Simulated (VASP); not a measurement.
Given:

```
SiTe2
1.0
    3.80047     0.00000     0.00000
   -1.90023     3.29130     0.00000
    0.00000     0.00000     7.07909
Si Te
1 2
Direct
  0.00000   0.00000   0.00000
  0.33333   0.66667   0.77341
  0.66667   0.33333   0.22659
```
Cell charge +0.1.

Calculation: PBE GGA, VASP's PBE PAW potentials (set 64) (plane waves; VASP). Run with NELECT = 15.9, 400 eV cut-off, 8×8×4 Γ-centred mesh, Gaussian smearing of 0.050 eV, potentials Si Te.

The cell is charged, with a uniform compensating background.

Q: Give the force on each atom (eV/Å).

A: 
```json
[
 {"atom": "Si1", "Fx": "0.000", "Fy": "0.000", "Fz": "0.000"},
 {"atom": "Te2", "Fx": "0.000", "Fy": "0.000", "Fz": "-0.323"},
 {"atom": "Te3", "Fx": "0.000", "Fy": "0.000", "Fz": "0.323"}
]
```

Q: Give the stress tensor in GPa (positive for a compressed cell).

A: 
```
-2.21   0.00   0.00
 0.00  -2.21   0.00
 0.00   0.00   0.18
```
The pressure is its mean diagonal, -1.41 GPa.

The structure comes from a computed database's SiTe2 entry (P-3m1); how it stands against other phases isn't given here. The cell was not relaxed at this level. The run is one of a series of settings (ISMEAR = 0, NELECT = 15.9, SIGMA = 0.05 against the base run), some of them coarse on purpose.
